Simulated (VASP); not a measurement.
All values below come from PBE GGA with D3 dispersion (Becke-Johnson damping), VASP's PBE PAW potentials (set 64) (plane waves; VASP).

A VASP calculation is set up with these files.

File POSCAR:
```
PtTe2
1.0
  2.0218364368  -3.5019230522   0.0000000000
  2.0218364368   3.5019230522   0.0000000000
  0.0000000000   0.0000000000   5.1265854582
Te Pt
2 1
Cart
  2.0218364368   1.1673100187   1.3621699812
  2.0218364368  -1.1673100187   3.7644154770
  2.0218364368   3.5019230522   0.0000000000
```

KPOINTS:
```
Automatic mesh
0
Gamma
8 8 6
0 0 0
```

INCAR:
```
EDIFFG=-0.02   # ionic stop
ALGO=Normal   # blocked Davidson
LREAL=F
NSW=60
IBRION=2   # conjugate gradients
GGA=PE   # PBE
ISIF=3
LMAXMIX=6
IVDW=12   # D3, Becke-Johnson
NELM=100   # most electronic steps
PREC=Accurate
SIGMA=0.1   # width (eV)
ISMEAR=1
LCHARG=F
SYSTEM=PtTe2
EDIFF=1E-6   # SCF stop (eV)
LWAVE=F
ENCUT=520
LASPH=T
```

POTCAR, in this order: Te Pt (PBE.64 set). Program: vasp_std.

Unless said otherwise, spin-orbit coupling is left out, though it shifts the bands of the heavy elements here.

Question: What does the run give for the energy per atom (σ→0), dispersion energy, volume per atom, band gap (on the k-mesh)?

Answer: 
```yaml
energy per atom (σ→0): -5.075 eV/atom
dispersion_energy: -1.704 eV
band gap (on the k-mesh): none (metal, semimetal or under 0.01 eV)
volume_per_atom: 24.06 Å³/atom
```

**OSZICAR**
```
...
   6 F= -.15223683E+02 E0= -.15223655E+02  d E =-.201914E-03
       N       E                     dE             d eps       ncg     rms          rms(c)
DAV:   1    -0.135197034704E+02    0.89275E-03   -0.34327E-03  1507   0.397E-01    0.456E-02
DAV:   2    -0.135196828075E+02    0.20663E-04   -0.26755E-04  1682   0.153E-01    0.222E-02
DAV:   3    -0.135196758803E+02    0.69272E-05   -0.21310E-05  1738   0.459E-02    0.995E-03
DAV:   4    -0.135196745996E+02    0.12807E-05   -0.60541E-06  1549   0.132E-02    0.669E-03
DAV:   5    -0.135196744945E+02    0.10508E-06   -0.62079E-07   757   0.654E-03
   7 F= -.15223744E+02 E0= -.15223694E+02  d E =-.614942E-04
```

The compound is PtTe2 in the 1T layered structure. This run relaxes it. Symmetry was kept, so distortions that lower it aren't found. The start is the result of an earlier pass.
